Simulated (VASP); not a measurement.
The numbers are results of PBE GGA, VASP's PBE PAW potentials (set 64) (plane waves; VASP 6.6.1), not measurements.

VASP ran on this input.

POSCAR:
```
C31GeSi31
1
    8.7583314357     0.0000000000     0.0000000000
    0.0000000000     8.7583314357     0.0000000000
    0.0000000000     0.0000000000     8.7583314357
Si C Ge
31 31 1
Direct
  0.4986064392   0.9991834717   0.9986979968
  0.7489185119   0.2494799964   0.9980308750
  0.7490440732   0.9989162691   0.2508936688
  0.0009261416   0.9999390672   0.9990366424
  0.2479455469   0.2467478821   0.9980383332
  0.5008897995   0.5002759488   0.9972047289
  0.7515063175   0.7506673206   0.9983427550
  0.2482140871   0.9990659286   0.2484813409
  0.4885691816   0.2392429464   0.2400183276
  0.7600182595   0.5119163403   0.2399641863
  0.5007396450   0.9982320322   0.4992643864
  0.7599350843   0.2391913280   0.5114868471
  0.7514938418   0.9990085334   0.7517759779
  0.0015909948   0.5024370865   0.9983974443
  0.2492175255   0.7493098513   0.9984331031
  0.0020362443   0.2494568406   0.2509727267
  0.2468650178   0.5008991288   0.2491470088
  0.5001397981   0.7521269424   0.2490170895
  0.0013433826   0.9991548937   0.5012669245
  0.2465131549   0.2476919158   0.4999006914
  0.7509148649   0.7521846005   0.4997786479
  0.2491631125   0.9992785741   0.7507548962
  0.5001106925   0.2476105263   0.7533948657
  0.7508762358   0.5009349308   0.7530649641
  0.0016305979   0.7506312251   0.2483958903
  0.0027404257   0.5002554711   0.4990378889
  0.2493473191   0.7497285605   0.5004831912
  0.0018742546   0.2467415554   0.7520109133
  0.2488046274   0.5014899016   0.7511951858
  0.4995081655   0.7497633451   0.7506567248
  0.0016158250   0.7492962512   0.7506626867
  0.6259809879   0.1255304279   0.1259550028
  0.8740667217   0.3735080275   0.1259102227
  0.8740336148   0.1255356563   0.3740063549
  0.1244619664   0.1246923600   0.1251097010
  0.3746614055   0.3761581644   0.1244821671
  0.6237136963   0.6252489463   0.1247505174
  0.8749616510   0.8753751540   0.1250097877
  0.3748499853   0.1243903968   0.3763085842
  0.8752203174   0.6252813835   0.3762168747
  0.6236868049   0.1243191912   0.6250933974
  0.8754940896   0.3761671190   0.6252687138
  0.8748250509   0.1247146371   0.8755708528
  0.1245367189   0.6251935463   0.1239915468
  0.3745275851   0.8751355895   0.1239766273
  0.1254148269   0.3747036598   0.3747400398
  0.3718861338   0.6283474236   0.3682051212
  0.6251160515   0.8745657161   0.3747946075
  0.1244310599   0.1234834435   0.6252304042
  0.3710812570   0.3675975543   0.6289258477
  0.6317506799   0.6283573881   0.6279990734
  0.8760053713   0.8751278979   0.6254005656
  0.3746715989   0.1234932932   0.8755191094
  0.6252295182   0.3747844349   0.8745222647
  0.8759913680   0.6252506277   0.8753911619
  0.1247258068   0.8748862430   0.3748785140
  0.1255855948   0.6246207936   0.6246386332
  0.3751214165   0.8743856815   0.6248770874
  0.1245544359   0.3746630187   0.8753639488
  0.3753162160   0.6246923484   0.8744184676
  0.6250602618   0.8749233839   0.8752993856
  0.1250784011   0.8745030639   0.8748330956
  0.5018792380   0.4980867624   0.4981564118
```

**INCAR**
```
! general
SYSTEM      =  C31GeSi31
PREC        =  Normal
ENCUT       =  400
LREAL       =  Auto   ! projection in real space or not
LASPH       =  .TRUE.   ! aspherical one-centre terms
ISYM        =  0
NELECT      =  251.0

! electronic loop
EDIFF       =  1E-6
NELM        =  100
NELMIN      =  4
ALGO        =  Fast   ! Davidson, then RMM-DIIS
LMAXMIX     =  4   ! l cut-off of mixed one-centre charges

! smearing
ISMEAR      =  0   ! Gaussian
SIGMA       =  0.05   ! width (eV)

! functional
GGA         =  PE   ! PBE

! spin
ISPIN       =  2   ! spin-polarised
MAGMOM      =  63*0.0159
NUPDOWN     =  1

! output
LWAVE       =  .TRUE.
LCHARG      =  .FALSE.
LORBIT      =  11

! other
LHYPERFINE  =  .TRUE.
```

**KPOINTS**
```
kpoints
0
G
1 1 1
```

POTCAR, in this order: Si C Ge (PBE.64 set). Program: vasp_gam. Read from the step before: WAVECAR.

The resulting files:

OUTCAR:
```
 ion  position               nearest neighbor table
   1  0.499  0.999  0.999-  53 1.88  45 1.89  61 1.89  32 1.93   9 2.98  23 3.06  22 3.08  18 3.08
                            30 3.08   5 3.09  15 3.09  13 3.10   8 3.10   2 3.10   7 3.11   3 3.11
   2  0.749  0.249  0.998-  54 1.88  43 1.89  32 1.90  33 1.91  23 3.06  24 3.07  13 3.08   6 3.09
                            28 3.09   1 3.10   4 3.11   9 3.11   3 3.12  10 3.13  14 3.13  16 3.13
   3  0.749  0.999  0.251-  48 1.88  32 1.89  34 1.89  38 1.90  21 3.07  18 3.07  11 3.08   7 3.10
                            25 3.10   9 3.11  12 3.11   1 3.11  19 3.11   2 3.12  16 3.12   4 3.12
   4  0.001  1.000  0.999-  62 1.89  43 1.89  35 1.89  38 1.90  28 3.06   5 3.06  22 3.07  13 3.08
                             8 3.08  25 3.09   7 3.09  15 3.09  31 3.09  16 3.11   2 3.11   3 3.12
   5  0.248  0.247  0.998-  53 1.88  35 1.88  59 1.89  36 1.93   9 2.99  28 3.05   4 3.06  22 3.06
                            23 3.08   8 3.08   1 3.09  16 3.09  29 3.11  14 3.11  17 3.13   6 3.14
   6  0.501  0.500  0.997-  54 1.88  60 1.89  37 1.90  36 1.91  24 3.06  30 3.07  23 3.08  29 3.08
                             2 3.09  15 3.10   7 3.10  10 3.11  18 3.12   9 3.12  17 3.13   5 3.14
   7  0.752  0.751  0.998-  55 1.89  61 1.89  38 1.90  37 1.92  10 2.98  13 3.07  24 3.07  31 3.08
                            14 3.09   4 3.09  30 3.09  25 3.10   3 3.10   6 3.10   1 3.11  18 3.11
   8  0.248  0.999  0.248-  35 1.88  56 1.89  45 1.90  39 1.92   9 2.98  25 3.07  16 3.08   4 3.08
                             5 3.08  18 3.09  19 3.09  15 3.10  20 3.10   1 3.10  27 3.10  11 3.12
   9  0.489  0.239  0.240-  39 1.85  32 1.85  36 1.86   8 2.98   1 2.98   5 2.99  11 3.10   3 3.11
                            20 3.11   2 3.11  17 3.12   6 3.12
  10  0.760  0.512  0.240-  40 1.85  37 1.85  33 1.86  25 2.98   7 2.98  14 2.99  21 3.10  18 3.10
                            26 3.11   6 3.11   2 3.13  16 3.13
  11  0.501  0.998  0.499-  48 1.88  41 1.90  39 1.90  58 1.90  21 3.07  18 3.07   3 3.08  30 3.10
                            27 3.10  12 3.10   9 3.10  22 3.12  13 3.12   8 3.12  23 3.12  20 3.12
  12  0.760  0.239  0.511-  41 1.85  34 1.85  42 1.86  13 2.98  19 2.98  28 2.99  11 3.10   3 3.11
                            23 3.11  16 3.12  24 3.12  26 3.12
  13  0.751  0.999  0.752-  43 1.89  61 1.89  52 1.90  41 1.92  12 2.98   7 3.07   4 3.08   2 3.08
                            28 3.08  21 3.09  31 3.10   1 3.10  23 3.10  19 3.10  30 3.10  11 3.12
  14  0.002  0.502  0.998-  44 1.88  55 1.88  59 1.89  33 1.94  10 2.99  29 3.06  15 3.06  31 3.06
                            17 3.07  24 3.07  25 3.09   7 3.09   5 3.11  28 3.11  16 3.13   2 3.13
  15  0.249  0.749  0.998-  62 1.89  44 1.89  60 1.89  45 1.90  14 3.06  29 3.07  31 3.07  25 3.08
                            22 3.08  30 3.08   4 3.09  17 3.09   1 3.09   8 3.10   6 3.10  18 3.11
  16  0.002  0.249  0.251-  46 1.88  35 1.89  34 1.90  33 1.91  20 3.06  17 3.07   8 3.08  26 3.09
                             5 3.09  19 3.10   4 3.11  12 3.12   3 3.12  10 3.13  14 3.13   2 3.13
  17  0.247  0.501  0.249-  47 1.88  44 1.88  46 1.89  36 1.91  26 3.06  25 3.07  14 3.07  16 3.07
                            15 3.09  27 3.10   9 3.12  20 3.12  18 3.12   5 3.13   6 3.13
  18  0.500  0.752  0.249-  47 1.88  48 1.89  45 1.89  37 1.89   3 3.07  11 3.07   1 3.08   8 3.09
                            10 3.10  15 3.11  21 3.11   7 3.11  27 3.11   6 3.12  17 3.12
  19  0.001  0.999  0.501-  49 1.88  52 1.89  56 1.89  34 1.93  12 2.98  20 3.06  22 3.08  21 3.08
                            27 3.08  28 3.09  31 3.09   8 3.09  13 3.10  16 3.10  25 3.11   3 3.11
  20  0.247  0.248  0.500-  49 1.88  46 1.89  50 1.89  39 1.90  16 3.06  19 3.06  26 3.07  28 3.08
...
```

**OSZICAR**
```
       N       E                     dE             d eps       ncg     rms          rms(c)
DAV:   1    -0.473173712943E+03   -0.47317E+03   -0.18114E-05   784   0.135E-02    0.309E-03
RMM:   2    -0.473173712453E+03    0.48993E-06   -0.54268E-06   572   0.584E-03    0.167E-03
RMM:   3    -0.473173712354E+03    0.98695E-07   -0.23768E-06   516   0.290E-03    0.836E-04
RMM:   4    -0.473173712393E+03   -0.39494E-07   -0.43467E-07   457   0.138E-03
   1 F= -.47317371E+03 E0= -.47317291E+03  d E =-.161341E-02  mag=     1.0000
```

### OUTCAR
```
------------------------ aborting loop because EDIFF is reached ----------------------------------------
  FORCE on cell =-STRESS in cart. coord.  units (eV):
  Direction    XX          YY          ZZ          XY          YZ          ZX
  --------------------------------------------------------------------------------------
  Total      -12.2360524    -13.8348418    -12.2941552      2.0759894     -2.0624209      1.7844713
  in kB      -29.1801676    -32.9929124    -29.3187294      4.9507568     -4.9183991      4.2555532
  external PRESSURE =     -30.4972698 kB  Pullay stress =       0.0000000 kB
  volume of cell :      671.84
      direct lattice vectors                 reciprocal lattice vectors
     8.758331436  0.000000000  0.000000000     0.114176999  0.000000000  0.000000000
     0.000000000  8.758331436  0.000000000     0.000000000  0.114176999  0.000000000
     0.000000000  0.000000000  8.758331436     0.000000000  0.000000000  0.114176999
 POSITION                                       TOTAL-FORCE (eV/Angst)
 -----------------------------------------------------------------------------------
      4.36696      8.75118      8.74693         0.009635     -0.000012     -0.005363
      6.55928      2.18503      8.74109        -0.000930      0.001580     -0.014352
      6.56038      8.74884      2.19741         0.002726     -0.002230      0.005919
      0.00811      8.75780      8.74989        -0.005856      0.006059      0.007402
      2.17159      2.16110      8.74115        -0.007611      0.009973      0.005887
      4.38696      4.38158      8.73385         0.005146      0.005667      0.002630
      6.58194      6.57459      8.74382         0.002146     -0.009299     -0.001393
      2.17394      8.75015      2.17628        -0.003011     -0.002923      0.008288
      4.27905      2.09537      2.10216        -0.006108      0.000760      0.005072
      6.65649      4.48353      2.10169        -0.007393     -0.002382     -0.002045
      4.38564      8.74285      4.37272        -0.004222     -0.006669     -0.007288
      6.65576      2.09492      4.47977         0.005193      0.002830     -0.008287
      6.58183      8.74965      6.58430        -0.004785      0.003850      0.003195
      0.01393      4.40051      8.74430        -0.003615     -0.006014     -0.006811
      2.18273      6.56270      8.74461         0.008655     -0.001973     -0.011585
      0.01783      2.18483      2.19810        -0.004328     -0.002946      0.008173
      2.16213      4.38704      2.18211        -0.002743      0.006064      0.001403
      4.38039      6.58738      2.18097        -0.004048     -0.000825      0.010889
      0.01177      8.75093      4.39026        -0.003225      0.001776      0.000533
      2.15904      2.16937      4.37830         0.011285     -0.001549      0.004459
      6.57676      6.58788      4.37723        -0.009187     -0.003825      0.005088
      2.18225      8.75201      6.57536         0.005314     -0.003697     -0.002008
      4.38014      2.16866      6.59848        -0.003732      0.008940     -0.000800
      6.57642      4.38735      6.59559        -0.009080      0.007397      0.003298
      0.01428      6.57428      2.17553         0.002128     -0.002376      0.006212
      0.02400      4.38140      4.37074         0.003303      0.008249     -0.000820
      2.18387      6.56637      4.38340        -0.002594     -0.005905     -0.009517
      0.01642      2.16104      6.58636         0.001997      0.006218      0.004934
      2.17911      4.39221      6.57922         0.002246     -0.002558     -0.005251
      4.37486      6.56668      6.57450         0.009916     -0.010160     -0.002105
      0.01415      6.56258      6.57455         0.000166     -0.002474     -0.003989
      5.48255      1.09944      1.10316         0.002999      0.001891      0.002798
      7.65537      3.27131      1.10276        -0.001528     -0.001018      0.003151
      7.65508      1.09948      3.27567        -0.005573      0.001212     -0.012985
      1.09008      1.09210      1.09575        -0.000518     -0.002049      0.000193
      3.28141      3.29452      1.09026        -0.000273      0.003055     -0.003615
      5.46269      5.47614      1.09261         0.002927      0.000101     -0.003302
      7.66320      7.66683      1.09488        -0.005106     -0.001806      0.002706
      3.28306      1.08945      3.29584         0.002584     -0.004941     -0.000994
      7.66547      5.47642      3.29503         0.001950     -0.001678      0.001212
      5.46246      1.08883      5.47478         0.001168     -0.003701      0.008122
      7.66787      3.29460      5.47631        -0.001777      0.000568      0.004748
      7.66201      1.09229      7.66854        -0.003394     -0.002412     -0.006056
      1.09073      5.47565      1.08596         0.000026      0.001545      0.001292
      3.28024      7.66473      1.08583        -0.007017      0.004549      0.000136
      1.09842      3.28178      3.28210         0.000575      0.002237     -0.007006
      3.25710      5.50327      3.22486         0.013521     -0.008401      0.004003
      5.47497      7.65974      3.28258         0.007378      0.003858     -0.008313
      1.08981      1.08151      5.47598        -0.003316      0.001563      0.011705
      3.25005      3.21954      5.50834        -0.003265     -0.001062      0.000081
      5.53308      5.50336      5.50022         0.003533     -0.001332      0.002493
      7.67235      7.66466      5.47747         0.003035      0.006068      0.005571
      3.28150      1.08160      7.66809        -0.001813     -0.002227      0.000785
      5.47597      3.28249      7.65936         0.006701     -0.012621      0.000349
      7.67222      5.47615      7.66697        -0.000106     -0.000846      0.007150
      1.09239      7.66254      3.28331        -0.000006     -0.000704     -0.007383
      1.09992      5.47064      5.47079        -0.004629      0.005588     -0.002109
      3.28544      7.65816      5.47288        -0.002268      0.004722     -0.001004
      1.09089      3.28142      7.66673         0.002240     -0.005409      0.003614
      3.28714      5.47126      7.65845        -0.001487      0.002500      0.003671
      5.47448      7.66287      7.66616         0.003650      0.001013     -0.003191
      1.09548      7.65919      7.66208        -0.002085      0.008756      0.006899
      4.39562      4.36241      4.36302         0.004484     -0.000568     -0.016486
 -----------------------------------------------------------------------------------
    total drift:                               -0.023286     -0.053418      0.010569
  FREE ENERGIE OF THE ION-ELECTRON SYSTEM (eV)
  ---------------------------------------------------
  free  energy   TOTEN  =      -473.1737123934 eV

  energy  without entropy=     -473.1720989843  energy(sigma->0) =     -473.17290569

 total charge

# of ion       s       p       d       tot
------------------------------------------
    1        0.698   0.956   0.000   1.654
    2        0.696   0.959   0.000   1.655
    3        0.696   0.960   0.000   1.656
    4        0.694   0.959   0.000   1.653
    5        0.697   0.952   0.000   1.649
    6        0.696   0.959   0.000   1.654
    7        0.697   0.953   0.000   1.650
    8        0.697   0.953   0.000   1.649
    9        0.732   0.911   0.000   1.644
   10        0.733   0.912   0.000   1.645
   11        0.696   0.959   0.000   1.655
   12        0.732   0.911   0.000   1.644
   13        0.697   0.952   0.000   1.649
   14        0.698   0.956   0.000   1.653
   15        0.694   0.959   0.000   1.653
   16        0.696   0.959   0.000   1.655
   17        0.697   0.966   0.000   1.662
   18        0.697   0.967   0.000   1.664
   19        0.698   0.956   0.000   1.654
   20        0.697   0.966   0.000   1.662
   21        0.697   0.967   0.000   1.664
...
```
(Selected blocks of OUTCAR.)

At this cut-off the stress carries a Pulay error, which pulls relaxed volumes low. The cell is charged, with a uniform compensating background.  The supercell is sampled at Γ alone, which is coarse: total energies, pressure and levels can be off, energies of defects by several tenths of an eV.

The cell is a supercell with a defect, built from SiC (zinc blende): Ge_Si-vac_C, charge +1. In this run the unpaired electron is spread over the host's atoms, like an electron in the conduction band, and isn't bound at the vacancy. The energy and geometry are therefore not those of a localised +1 defect state, which would need a separate run from a distorted start.
